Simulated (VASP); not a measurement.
Energy against volume of HgS (zinc blende). Calculation: PBE GGA, VASP's PBE PAW potentials (set 64) (plane waves; VASP). Run with 520 eV cut-off, 11×11×11 Γ-centred mesh, first-order Methfessel-Paxton smearing of 0.10 eV, potentials Hg S.

```csv
V (Å³/atom),E (eV/atom)
26.197,-2.27348
27.007,-2.27783
27.818,-2.27452
28.628,-2.26480
```

**Question.** Fit these four points and predict the energy of the run at 25.387 Å³/atom.

**Answer.** A cubic in V^(−2/3), the third-order Birch-Murnaghan form, passes through the four points with V0 = 27.04 Å³/atom and B0 = 50 GPa, and gives -2.2600 eV/atom there. The run gave -2.2599 eV/atom, +0.0 meV/atom from the fit; all five points give B0 = 50 GPa.

The compound is HgS in the zinc blende structure, metacinnabar; cinnabar is the stable form. It was relaxed first, which changed the volume by +8 %.
